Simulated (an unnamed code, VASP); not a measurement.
# Ca: VASP beside the unnamed code, part 2 of 2

One calculation is typed for both programs; each brings its own data sets. How far apart do they land? Of the first pair: The structure shown is the start of the unnamed-code relaxation below; VASP solves that cell, so the two are compared at the walk's first step.

VASP 6.6.1 and the unnamed code.

So far. Step 3 (VASP: single point, PBE, start cell, pair 1): The run ends at a pressure of -0.14 GPa, with forces up to 0.058 eV/Å.

### 6. VASP: single point, PBE, relaxed cell, pair 2 (continued)

Level of this step: PBE; plane waves and PAW (Ca_sv) (VASP).

Numbers of over 12 decimals in the logs are rounded to 6 here.

From OUTCAR (step 6):

```text
  Total       -0.0051162     -0.0051162      0.0000500      0.0000000      0.0000000     -0.0000000
  in kB       -0.0160515     -0.0160515      0.0001569      0.0000000      0.0000000     -0.0000000
  external PRESSURE =      -0.0106487 kB  Pullay stress =       0.0000000 kB

 POSITION                                       TOTAL-FORCE (eV/Angst)
 -----------------------------------------------------------------------------------
      0.00000      0.00000      6.52191         0.000000      0.000000     -0.005400
      0.00000      2.70874      9.25000         0.000000     -0.000000     -0.000000
      0.00000      0.00000     11.97809        -0.000000     -0.000000      0.005400
 -----------------------------------------------------------------------------------
    total drift:                               -0.000000      0.000000      0.000045

  FREE ENERGIE OF THE ION-ELECTRON SYSTEM (eV)
  ---------------------------------------------------
  free  energy   TOTEN  =        -4.9420053885 eV

  energy  without entropy=       -4.9220316028  energy(sigma->0) =       -4.93201850

[... 1 part as in an earlier step ...]

[... 2 further parts left out ...]
[key lines of the parts left out:]
E-fermi :  -1.4800
```

The run ends at a pressure of 0.00 GPa, with forces up to 0.0054 eV/Å.

### 7. Side by side

The largest component of a force difference here is 5 meV/Å. Where the cell holds vacuum, a pressure given here is an average over it and none of the material.

### 8. The unnamed code: relaxation, PBE

This run makes the geometry at which the two programs are then compared.

The structure compared here is the end of the unnamed-code relaxation.

input.yaml

```yaml
crystal:
  lattice:
    - [2.7087381356, 2.7087381356, 0.0]
    - [-2.7087381356, 2.7087381356, 0.0]
    - [0.0, 0.0, 34.800026]
  atoms:
    - { symbol: Ca, position: [0.0, 0.0, 0.1874110172] }
    - { symbol: Ca, position: [0.5, 0.5, 0.2658043991] }
    - { symbol: Ca, position: [0.0, 0.0, 0.344197781] }
  periodic: [true, true, false]
kpoints:
  mp_grid: { grid: [12, 12, 1] }
hamiltonian:
  xc: pbe
scf:
  occupations: { method: methfessel_paxton, width: 0.15 }
output:
  forces: true
  stress: true
  eigenvalues: true
  write_density: true
  write_potential: true
  elf: true
  volumetric_format: npy
relax:
  adjacent_minimum: "off"
  f_tol: 0.001
  max_steps: 60
  cell: { stress_2d_tol: 0.002 }
```

Started as:

```sh
$ dft run input.yaml --threads 8 --pin off --max-ram 14336MiB --backend cpu --events-out ev --progress --plain --runs-dir out
```

Log:

```text
[...]
Crystal: 3 atoms, lattice volume = 510.674 Å³
Basis set: ecut = 420 eV, 9989 PW (Γ), exchange–correlation on 54×54×480 points (8 copies of the dense FFT grid, shifted against one another)
Bands: 19, of which v1, the nominal top of the filled ones, is band 15 counted from 1 (14 counted from 0)
Symmetry: 16 space group operations
[...]
k-points: 28 of 144
[...]
k-point 27: bands = [... 11 lower, -25.4991, -2.9991, -2.9403, -2.6372, -2.1956, -2.1956, -1.9714, -1.9714]
--- Relaxed structure (4 steps of the walk, 4 accepted, 1 SCFs on fresh bases) ---
[...]
cell:  # Å, volume = 507.2203 Å³
    - [2.699563, 2.699563, 0.0]
    - [-2.699563, 2.699563, 0.0]
    - [0.0, 0.0, 34.800026]
  atoms:
    - { symbol: Ca, position: [0, 0, 0.186937] }
    - { symbol: Ca, position: [0.5, 0.5, 0.2658043991] }
    - { symbol: Ca, position: [0, 0, 0.344672] }
[key lines of the parts left out:]
SCF converged after 9 iterations
Free energy (F): -5449.721783 eV
Fermi energy:    -2.714091 eV
P = ½ c Tr σ = -0.0016 N/m
```

The job ended after 13 s (8 threads of Arm Neoverse V2, shared host; peak memory 1 GiB).

### 9. VASP: single point, PBE, relaxed cell, pair 3

The same cell, functional, mesh and smearing now go to VASP, with its own data sets.

INCAR

```
SYSTEM = Ca
PREC = Accurate
ENCUT = 400
EDIFF = 1E-06
NELM = 120
ISMEAR = 1
SIGMA = 0.15
LREAL = .FALSE.
ALGO = Normal
GGA = PE
NBANDS = 21
LORBIT = 11
LWAVE = .FALSE.
LCHARG = .FALSE.
ISIF = 2
LDIPOL = .TRUE.
IDIPOL = 3
DIPOL = 0.5 0.5 0.266
LVHAR = .TRUE.
LASPH = .TRUE.
GGA_COMPAT = .FALSE.
NELMDL = -8
KPAR = 2
```

POSCAR

```
Ca
1.0
    2.6995633856      2.6995633856      0.0000000000
   -2.6995633856      2.6995633856      0.0000000000
    0.0000000000      0.0000000000     34.8000260000
Ca
3
Direct
    0.0000000000      0.0000000000      0.1869369891
    0.5000000000      0.5000000000      0.2658043991
    0.0000000000      0.0000000000      0.3446718091
```

KPOINTS

```
Automatic mesh
0
Gamma
12 12 1
0 0 0
```

The projector-augmented-wave data sets are Ca_sv (PBE family, release 64).

Started as:

```sh
$ mpirun -np 2 vasp_std
```

Log:

```text
[... set-up lines as in an earlier step ...]
 entering main loop
       N       E                     dE             d eps       ncg     rms          rms(c)
DAV:   1     0.129235475733E+03    0.12924E+03   -0.13622E+04  1848   0.856E+02
DAV:   2     0.808328615437E+01   -0.12115E+03   -0.11934E+03  1346   0.247E+02
DAV:   3    -0.479187442337E+01   -0.12875E+02   -0.12686E+02  2233   0.426E+01
DAV:   4    -0.578939182836E+01   -0.99752E+00   -0.99247E+00  1750   0.170E+01
[...]
DAV:  23    -0.493301348913E+01   -0.39420E-05   -0.15252E-07  1005   0.106E-03    0.152E-04
DAV:  24    -0.493301515960E+01   -0.16705E-05   -0.49318E-08   999   0.604E-04    0.158E-04
DAV:  25    -0.493301601440E+01   -0.85480E-06   -0.28991E-08   971   0.459E-04
   1 F= -.49330160E+01 E0= -.49328522E+01  d E =-.491508E-03
```

Parts of OUTCAR (step 9):

```text
  Total        0.0002876      0.0002876     -0.0051545      0.0000000      0.0000000      0.0000000
  in kB        0.0009085      0.0009085     -0.0162819      0.0000000      0.0000000      0.0000000
  external PRESSURE =      -0.0048216 kB  Pullay stress =       0.0000000 kB

 POSITION                                       TOTAL-FORCE (eV/Angst)
 -----------------------------------------------------------------------------------
      0.00000      0.00000      6.50541        -0.000000      0.000000     -0.004560
      0.00000      2.69956      9.25000         0.000000      0.000000     -0.000000
      0.00000      0.00000     11.99459        -0.000000     -0.000000      0.004560
 -----------------------------------------------------------------------------------
    total drift:                               -0.000000      0.000000      0.000086

  FREE ENERGIE OF THE ION-ELECTRON SYSTEM (eV)
  ---------------------------------------------------
  free  energy   TOTEN  =        -4.9330160144 eV

  energy  without entropy=       -4.9325245068  energy(sigma->0) =       -4.93285218

[... 3 further parts left out ...]
[key lines of the parts left out:]
E-fermi :  -1.4712
```

The run ends at a pressure of 0.00 GPa, with forces up to 0.0046 eV/Å.

### 10. Comparison

The largest component of a force difference here is 5 meV/Å. Where the cell holds vacuum, a pressure given here is an average over it and none of the material.

### 11. Summary of results

```
r.m.s. force difference (single point, PBE, start cell, pair 1)   : 2.1 meV/Å
r.m.s. force difference (single point, PBE, relaxed cell, pair 2) : 2.3 meV/Å
r.m.s. force difference (single point, PBE, relaxed cell, pair 3) : 2.3 meV/Å
```

What this shows: The r.m.s. force difference is 2.3 meV/Å (single point, PBE, relaxed cell, pair 3), within the 12 meV/Å picked in this series as the mark of a large difference. Such differences can come from data sets, numerical settings and the points named under the comparisons, not from the functional's error against experiment.

[Lines on the potential files, build, host, timing and source positions are cut from VASP's logs without a mark.]

[Logs are printed without paths, hosts, clocks, repeated set-up lines and the standing remarks that a program may print on its own settings, such as how far it seeks lower states.]

[Hosts, paths, dates, database ids (printed as entryN), source tags and the programs' standing remarks are cut or masked in the printed files.]

[VASP runs that did not converge can be left out without a line of their own.]
